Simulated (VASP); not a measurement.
# CF₄: training a force field on the fly

CF₄, molecule in box, 5 atoms in the cell. PBE, machine-learned force field trained on the fly; PAW potentials F, C (PBE set).

## Input

INCAR.step1:
```
SYSTEM = CF4
PREC = Normal
ENCUT = 400
EDIFF = 1E-5
LREAL = .False.
ALGO = Fast
NELMIN = 4
NELM = 100
ISYM = 0
ISMEAR = 0
SIGMA = 0.05
LWAVE = .False.
LCHARG = .False.
IBRION = 0
ISIF = 2
TEBEG = 300
POTIM = 0.7
RANDOM_SEED = 713024 0 0
MDALGO = 1
ANDERSEN_PROB = 0.1
NSW = 160
ML_LMLFF = .True.
ML_MODE = train
ML_CTIFOR = 1E-6
ML_WTSIF = 1E-10
ML_NMDINT = 1
ML_ICRITERIA = 0
```

INCAR.step2:
```
SYSTEM = CF4
PREC = Normal
ENCUT = 400
EDIFF = 1E-5
LREAL = .False.
ALGO = Fast
NELMIN = 4
NELM = 100
ISYM = 0
ISMEAR = 0
SIGMA = 0.05
LWAVE = .False.
LCHARG = .False.
IBRION = 0
ISIF = 2
TEBEG = 180
POTIM = 0.7
RANDOM_SEED = 609677 0 0
MDALGO = 3
LANGEVIN_GAMMA = 10 10
NSW = 2500
TEEND = 375
ML_LMLFF = .True.
ML_MODE = train
ML_CTIFOR = 0.02
ML_WTSIF = 1E-10
ML_NMDINT = 2
```

INCAR.step3:
```
SYSTEM = CF4
PREC = Normal
ENCUT = 400
EDIFF = 1E-5
LREAL = .False.
ALGO = Fast
NELMIN = 4
NELM = 100
ISYM = 0
ISMEAR = 0
SIGMA = 0.05
LWAVE = .False.
LCHARG = .False.
ML_LMLFF = .True.
ML_MODE = refit
ML_WTSIF = 1E-10
```

INCAR.step4:
```
SYSTEM = CF4
PREC = Normal
ENCUT = 400
ISYM = 0
ISMEAR = 0
SIGMA = 0.05
LWAVE = .False.
LCHARG = .False.
ML_LMLFF = .True.
ML_MODE = run
NWRITE = 2
IBRION = -1
NSW = 0
```

INCAR.step5:
```
SYSTEM = CF4
PREC = Normal
ENCUT = 400
EDIFF = 1E-5
LREAL = .False.
ALGO = Fast
NELMIN = 4
NELM = 100
ISYM = 0
ISMEAR = 0
SIGMA = 0.05
LWAVE = .False.
LCHARG = .False.
```

INCAR.step6:
```
SYSTEM = CF4
PREC = Normal
ENCUT = 400
ISYM = 0
ISMEAR = 0
SIGMA = 0.05
LWAVE = .False.
LCHARG = .False.
ML_LMLFF = .True.
ML_MODE = run
NWRITE = 0
IBRION = 2
NSW = 300
EDIFFG = -2E-4
ISIF = 2
```

INCAR.step9, as INCAR.step6 but for:
```
- IBRION = 2
- NSW = 300
- EDIFFG = -2E-4
- ISIF = 2
+ IBRION = 5
+ NFREE = 2
+ POTIM = 0.01
+ NSW = 1
```

KPOINTS:
```
k-points
0
Gamma
  1 1 1
```

POSCAR.step1:
```
CF4
1.0
    8.5000000000      0.0000000000      0.0000000000
    0.0000000000      8.0000000000      0.0000000000
    0.0000000000      0.0000000000      8.0000000000
F C
4 1
Direct
    0.3819058800      0.4771000100      0.6222312500
    0.6180941200      0.4112750000      0.5510562600
    0.4273294100      0.3756875000      0.3777687500
    0.5050470600      0.6243125000      0.4389562500
    0.4830941200      0.4721000000      0.4975062500
```

Commands (each step's output is kept before the next begins):
```
cat potpaw_PBE.64/F/POTCAR potpaw_PBE.64/C/POTCAR > POTCAR
cp INCAR.step1 INCAR
cp POSCAR.step1 POSCAR
mpirun -np 4 vasp_gam > vasp.out
cp ML_ABN ../ML_AB
cp CONTCAR POSCAR
cp ../ML_AB ML_AB
cp INCAR.step2 INCAR
mpirun -np 4 vasp_gam > vasp.out
cp ML_ABN ../ML_AB
cp CONTCAR POSCAR
cp ../ML_AB ML_AB
cp INCAR.step3 INCAR
mpirun -np 4 vasp_gam > vasp.out
cp ML_FFN ../ML_FF
cp ../ML_FF ML_FF
rm ML_AB
cp INCAR.step4 INCAR
mpirun -np 4 vasp_gam > vasp.out
cp INCAR.step5 INCAR
mpirun -np 4 vasp_gam > vasp.out
cp INCAR.step6 INCAR
cp POSCAR.step1 POSCAR
mpirun -np 4 vasp_gam > vasp.out
cp CONTCAR ../POSCAR.min
cp CONTCAR POSCAR
cp INCAR.step5 INCAR
mpirun -np 4 vasp_gam > vasp.out
cp INCAR.step4 INCAR
mpirun -np 4 vasp_gam > vasp.out
cp INCAR.step9 INCAR
mpirun -np 4 vasp_gam > vasp.out
# HESSEMAT: energy, positions and Cartesian Hessian from this step
cp HESSEMAT ../HESSEMAT
```

## Result

- Force error of the fit (eV/Å): 0.005
- Energy error of the fit (eV/atom): 0.0001
- DFT steps: 160

The training runs are MD at 180 to 375 K, 1.9 ps in all.

Between the last frame of the training run and the structure relaxed on the force field, the force field gives 0.356 eV and DFT 0.353 eV.

ML_LOGFILE.step1:
```
# STATUS This line describes the overall status of each step.
# STATUS
# STATUS nstep ..... MD time step or input structure counter
# STATUS state ..... One-word description of step action
# STATUS             - "accurate"  (1) : Errors are low, force field is used
# STATUS             - "threshold" (2) : Errors exceeded threshold, structure is sampled from ab initio
# STATUS             - "learning"  (3) : Stored configurations are used for training force field
# STATUS             - "critical"  (4) : Errors are high, ab initio sampling and learning is enforced
# STATUS             - "predict"   (5) : Force field is used in prediction mode only, no error checking
# STATUS             - "predfast"  (6) : Prediction mode only, no error checking, no error estimates
# STATUS             - "interval"  (7) : Errors exceeded threshold, but too close to last sampling (ML_NMDINT)
# STATUS is ........ Integer representation of above one-word description (integer in parenthesis)
# STATUS doabin .... Perform ab initio calculation (T/F)
# STATUS iff ....... Force field available (T/F, False after startup hints to possible convergence problems)
[... 34 lines left out ...]
BEEF                  157   3.10868142E-06   1.54897913E-03   7.05283141E-04   1.00000000E-06   4.62512738E-02   2.91429900E-02
BEEF                  158   2.99680571E-06   1.50240005E-03   6.78183641E-04   1.00000000E-06   4.39041955E-02   2.75496722E-02
BEEF                  159   3.04559677E-06   1.59877439E-03   7.19893986E-04   1.00000000E-06   4.49536581E-02   2.84319240E-02
BEEF                  160   2.96527844E-06   1.54687171E-03   6.99169326E-04   1.00000000E-06   4.40288083E-02   2.76124799E-02
ERR                   157   6.84178039E-05   9.72227566E-03   9.62923050E+00
ERR                   158   1.04967163E-04   9.27168887E-03   9.87504912E+00
ERR                   159   7.14051425E-05   9.84884882E-03   9.68675454E+00
ERR                   160   1.16013316E-04   9.30877575E-03   9.92864530E+00
```

ML_LOGFILE.step2:
```
# STATUS This line describes the overall status of each step.
# STATUS
# STATUS nstep ..... MD time step or input structure counter
# STATUS state ..... One-word description of step action
# STATUS             - "accurate"  (1) : Errors are low, force field is used
# STATUS             - "threshold" (2) : Errors exceeded threshold, structure is sampled from ab initio
# STATUS             - "learning"  (3) : Stored configurations are used for training force field
# STATUS             - "critical"  (4) : Errors are high, ab initio sampling and learning is enforced
# STATUS             - "predict"   (5) : Force field is used in prediction mode only, no error checking
# STATUS             - "predfast"  (6) : Prediction mode only, no error checking, no error estimates
# STATUS             - "interval"  (7) : Errors exceeded threshold, but too close to last sampling (ML_NMDINT)
# STATUS is ........ Integer representation of above one-word description (integer in parenthesis)
# STATUS doabin .... Perform ab initio calculation (T/F)
# STATUS iff ....... Force field available (T/F, False after startup hints to possible convergence problems)
[... 28 lines left out ...]
STATUS               2499  accurate  1      F      T      2499      2499
STATUS               2500  accurate  1      F      T      2500      2500
SPRSC                   0       160       160 F         35        35 C         11        11
BEEF                 2497   1.16098647E-05   3.23531047E-03   1.79548079E-03   2.00000000E-02   4.48418603E-02   2.93718481E-02
BEEF                 2498   1.12963806E-05   3.18880079E-03   1.72824403E-03   2.00000000E-02   4.48408099E-02   2.93558535E-02
BEEF                 2499   1.09660268E-05   3.14066760E-03   1.66732918E-03   2.00000000E-02   4.48198358E-02   2.93426311E-02
BEEF                 2500   1.06439681E-05   3.08414121E-03   1.61147762E-03   2.00000000E-02   4.48022543E-02   2.93339732E-02
ERR                     0   1.16057546E-04   9.31089508E-03   9.92926800E+00
```

ML_LOGFILE.step3:
```
# STATUS This line describes the overall status of each step.
# STATUS
# STATUS nstep ..... MD time step or input structure counter
# STATUS state ..... One-word description of step action
# STATUS             - "accurate"  (1) : Errors are low, force field is used
# STATUS             - "threshold" (2) : Errors exceeded threshold, structure is sampled from ab initio
# STATUS             - "learning"  (3) : Stored configurations are used for training force field
# STATUS             - "critical"  (4) : Errors are high, ab initio sampling and learning is enforced
# STATUS             - "predict"   (5) : Force field is used in prediction mode only, no error checking
# STATUS             - "predfast"  (6) : Prediction mode only, no error checking, no error estimates
# STATUS             - "interval"  (7) : Errors exceeded threshold, but too close to last sampling (ML_NMDINT)
# STATUS is ........ Integer representation of above one-word description (integer in parenthesis)
# STATUS doabin .... Perform ab initio calculation (T/F)
# STATUS iff ....... Force field available (T/F, False after startup hints to possible convergence problems)
[... 19 lines left out ...]
# BEEF bee_max_stress ... Bayesian error estimate of stresses (max) (kB)
# BEEF bee_ave_stress ... Bayesian error estimate of stresses (average) (kB)
# BEEF              nstep       bee_energy    bee_max_force    bee_ave_force        threshold   bee_max_stress   bee_ave_stress
# BEEF                  2                3                4                5                6                7                8
# SPRSC This line shows the results of sparsification regarding the number
# SPRSC of reference structures and local reference configurations.
# SPRSC
STATUS                  0  learning  3      T      F         0         0
STATUS                  1  accurate  1      F      T         1         1
SPRSC                   0       160       160 F         35        35 C         11        11
ERR                     0   8.55092363E-05   4.77876358E-03   9.66257991E+00
```

VASP 6.6.1 took 174 s on 4 cores (Intel Xeon Platinum 8488C (Sapphire Rapids)), a shared host.
